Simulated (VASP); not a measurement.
Computed with LDA (Ceperley-Alder, Perdew-Zunger), VASP's LDA PAW potentials (set 64) (plane waves; VASP).

A VASP calculation is set up with these files.

File POSCAR:
```
As
1.0
  3.0583487059  -1.7666849382  -0.1235200264
  3.0583487059   1.7666849382  -0.1235200264
  2.1558893633   0.0000000000   2.8003622227
As
2
Cart
  2.0681582217   0.0000000000   0.6383341031
  6.2044285534  -0.0000000000   1.9149880668
```

### KPOINTS
```
kpoints
0
G
 13 13 13
0 0 0
```

INCAR:
```
! general
SYSTEM  = As
PREC    = Accurate
ENCUT   = 500   ! plane-wave cut-off (eV)
LREAL   = .FALSE.   ! projection in real space or not
LASPH   = .TRUE.

! electronic loop
EDIFF   = 1E-6
NELM    = 100
ALGO    = Normal
LMAXMIX = 4

! smearing
ISMEAR  = 1
SIGMA   = 0.1   ! width (eV)

! ions
IBRION  = 2
NSW     = 40   ! most ionic steps
ISIF    = 3   ! ions, shape and volume
EDIFFG  = -0.02   ! ionic stop
PSTRESS = 450   ! kbar

! output
LWAVE   = .FALSE.
LCHARG  = .FALSE.
```

POTCAR, in this order: As (LDA.64 set). Program: vasp_std.

Output

File stdout:
```
 POSCAR found type information on POSCAR As
 POSCAR found :  1 types and       2 ions
 Reading from existing POTCAR
 Reading from existing POTCAR
 LDA part: xc-table for (Slater(with rela. corr.)+CA(PZ))
 , standard interpolation

 -----------------------------------------------------------------------------
|                                                                             |
|     EEEEEEE  RRRRRR   RRRRRR   OOOOOOO  RRRRRR      ###     ###     ###     |
|     E        R     R  R     R  O     O  R     R     ###     ###     ###     |
|     E        R     R  R     R  O     O  R     R     ###     ###     ###     |
|     EEEEE    RRRRRR   RRRRRR   O     O  RRRRRR       #       #       #      |
|     E        R   R    R   R    O     O  R   R                               |
|     E        R    R   R    R   O     O  R    R      ###     ###     ###     |
|     EEEEEEE  R     R  R     R  OOOOOOO  R     R     ###     ###     ###     |
|                                                                             |
|     PRICELV: current lattice and primitive lattice are incommensurate       |
|     within SYMPREC.                                                         |
|                                                                             |
|       ---->  I REFUSE TO CONTINUE WITH THIS SICK JOB ... BYE!!! <----       |
|                                                                             |
 -----------------------------------------------------------------------------
```

VASP stops with an error: PRICELV: current lattice and primitive lattice are incommensurate within SYMPREC. ----> I REFUSE TO CONTINUE WITH THIS SICK JOB ... BYE!!! <----

The crystal is As, derived from the a7 structure, but this compressed cell is almost simple cubic: the atoms sit very near 1/4 and 3/4 of the cell's diagonal. The run was meant to relax it under an external pressure of 45 GPa, and stopped before the first ionic step.
